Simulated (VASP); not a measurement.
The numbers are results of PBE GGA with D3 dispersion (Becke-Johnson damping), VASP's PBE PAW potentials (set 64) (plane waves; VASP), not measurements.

Input for VASP

**INCAR**
```
# general
SYSTEM  = Li2Se
PREC    = Accurate
ENCUT   = 520
LREAL   = .False.
LASPH   = .True.
ICHARG  = 11

# electronic loop
EDIFF   = 1E-7
NELM    = 100
ALGO    = Normal
LMAXMIX = 4

# smearing
ISMEAR  = 0
SIGMA   = 0.05

# functional
GGA     = PE
IVDW    = 12

# output
LWAVE   = .False.
LCHARG  = .False.
LORBIT  = 11
```

### KPOINTS
```
k-points along high-symmetry lines
15
Line-mode
Reciprocal
  0.000000   0.000000   0.000000 ! GAMMA
  0.500000   0.000000   0.500000 ! X

  0.500000   0.000000   0.500000 ! X
  0.625000   0.250000   0.625000 ! U

  0.375000   0.375000   0.750000 ! K
  0.000000   0.000000   0.000000 ! GAMMA

  0.000000   0.000000   0.000000 ! GAMMA
  0.500000   0.500000   0.500000 ! L

  0.500000   0.500000   0.500000 ! L
  0.500000   0.250000   0.750000 ! W

  0.500000   0.250000   0.750000 ! W
  0.500000   0.000000   0.500000 ! X
```

File POSCAR:
```
Li2Se
1.0
  0.0000000000   2.9304650459   2.9304650459
  2.9304650459   0.0000000000   2.9304650459
  2.9304650459   2.9304650459   0.0000000000
Li Se
2 1
Cart
  1.4652325230   1.4652325230   1.4652325230
  4.3956975689   4.3956975689   4.3956975689
  0.0000000000   0.0000000000   0.0000000000
```

POTCAR, in this order: Li_sv Se (PBE.64 set). Program: vasp_std. Read from the step before: CHGCAR.

The run wrote:

**OSZICAR**
```
       N       E                     dE             d eps       ncg     rms          rms(c)
DAV:   1     0.366276299273E+02    0.36628E+02   -0.58411E+03  1800   0.119E+03
DAV:   2    -0.464460907293E+01   -0.41272E+02   -0.39526E+02  2208   0.188E+02
DAV:   3    -0.101924835530E+02   -0.55479E+01   -0.55322E+01  3230   0.528E+01
DAV:   4    -0.104120578261E+02   -0.21957E+00   -0.21942E+00  2442   0.113E+01
DAV:   5    -0.104163264115E+02   -0.42686E-02   -0.42681E-02  2762   0.147E+00
DAV:   6    -0.104163885473E+02   -0.62136E-04   -0.62136E-04  2534   0.151E-01
DAV:   7    -0.104163903051E+02   -0.17578E-05   -0.17579E-05  2922   0.174E-02
DAV:   8    -0.104163903402E+02   -0.35047E-07   -0.35038E-07  2476   0.211E-03
   1 F= -.11264915E+02 E0= -.11264915E+02  d E =-.546073E-18
```

### OUTCAR
```
 val. band max:        1.4278109504   @ k =   0.0000   0.0000   0.0000

 cond. band min:       4.3354929088   @ k =   0.5000   0.0000   0.5000



 k-point     1 :       0.0000    0.0000    0.0000
  band No.  band energies     occupation
      1     -43.1822      2.00000
      2     -43.1499      2.00000
      3     -10.1620      2.00000
      4       1.4278      2.00000
      5       1.4278      2.00000
      6       1.4278      2.00000
      7       5.1356      0.00000
      8       7.0778      0.00000
      9       7.0778      0.00000
     10       7.0778      0.00000

 k-point     2 :       0.0357    0.0000    0.0357
  band No.  band energies     occupation
      1     -43.1821      2.00000
      2     -43.1500      2.00000
      3     -10.1558      2.00000
      4       1.3679      2.00000
      5       1.3986      2.00000
      6       1.3986      2.00000
      7       5.2075      0.00000
      8       7.0864      0.00000
      9       7.1274      0.00000
     10       7.1274      0.00000

 k-point     3 :       0.0714    0.0000    0.0714
  band No.  band energies     occupation
      1     -43.1816      2.00000
      2     -43.1504      2.00000
      3     -10.1374      2.00000
      4       1.2039      2.00000
      5       1.3150      2.00000
      6       1.3150      2.00000
      7       5.4015      0.00000
      8       7.1120      0.00000
      9       7.2722      0.00000
     10       7.2722      0.00000

 k-point     4 :       0.1071    0.0000    0.1071
  band No.  band energies     occupation
      1     -43.1809      2.00000
      2     -43.1510      2.00000
      3     -10.1074      2.00000
      4       0.9706      2.00000
      5       1.1874      2.00000
      6       1.1874      2.00000
      7       5.6594      0.00000
      8       7.1535      0.00000
      9       7.5013      0.00000
     10       7.5013      0.00000

 k-point     5 :       0.1429    0.0000    0.1429
  band No.  band energies     occupation
...
```

The density is held fixed in this step, so its total energy and stress have no physical meaning.

The compound is Li2Se in the antifluorite structure. It was relaxed first, which changed the volume by -7 %.
